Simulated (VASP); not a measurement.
Level of theory: PBE GGA with spin-orbit coupling, VASP's PBE PAW potentials (set 64) (plane waves; VASP).

The input files of a VASP run:

### INCAR
```
SYSTEM = NiBr2
PREC = Accurate
ENCUT = 300
EDIFF = 1E-6
NELM = 100
ALGO = Normal
LREAL = .FALSE.
LASPH = .TRUE.
ISMEAR = -1
SIGMA = 0.1
GGA = PE
LMAXMIX = 4
LWAVE = .FALSE.
LCHARG = .FALSE.
ISIF = 2
LSORBIT = .TRUE.
LNONCOLLINEAR = .TRUE.
MAGMOM = 0.0 0.0 2.0 0.0 0.0 0.0 0.0 0.0 0.0
GGA_COMPAT = .FALSE.
LORBIT = 11
```

**POSCAR**
```
NiBr2
1
    3.2341440000     0.0000000000     0.0000000000
   -1.6170720000     2.8008510000     0.0000000000
    0.0000000000     0.0000000000    17.0819680000
Ni Br
1 2
Direct
  0.6666670000   0.3333330000   0.5000000000
  0.3333330000   0.6666670000   0.4097890000
  0.3333330000   0.6666670000   0.5902110000
```

KPOINTS:
```
Automatic mesh
0
Gamma
5 5 1
0 0 0
```

POTCAR, in this order: Ni Br (PBE.64 set). Program: vasp_ncl.

The cell holds a wide vacuum, so values per volume refer to the whole cell.

**Question.** What does the run give for the energy per atom (σ→0), largest force, band gap (on the k-mesh)?

**Answer.** 
The energy per atom (σ→0) is -2.825 eV/atom, the band gap (on the k-mesh) is none (metal, semimetal or under 0.01 eV) and the largest force is 0.05773 Ry/bohr.

**OSZICAR**
```
...
DAV:  40    -0.851733548011E+01   -0.51540E-05   -0.61015E-05   676   0.635E-02    0.654E-03
DAV:  41    -0.851733701627E+01   -0.15362E-05   -0.28580E-05   660   0.446E-02    0.616E-03
DAV:  42    -0.851733969522E+01   -0.26789E-05   -0.43777E-05   690   0.592E-02    0.330E-03
DAV:  43    -0.851734569782E+01   -0.60026E-05   -0.32788E-05   702   0.539E-02    0.227E-03
DAV:  44    -0.851734921268E+01   -0.35149E-05   -0.24045E-05   686   0.444E-02    0.178E-03
DAV:  45    -0.851734969014E+01   -0.47746E-06   -0.11663E-05   710   0.318E-02    0.158E-03
DAV:  46    -0.851734989802E+01   -0.20788E-06   -0.72378E-06   690   0.245E-02
   1 F= -.85173499E+01 E0= -.84749250E+01  d E =-.848499E-01  mag=     0.0000     0.0000     1.8216
```

The cell is a hypothetical, unrelaxed sheet with vacuum, in which Ni sits in a trigonal prism of Br. The layers of real NiBr2 have octahedral Ni, so the metallic state and the large force belong to this made-up structure.
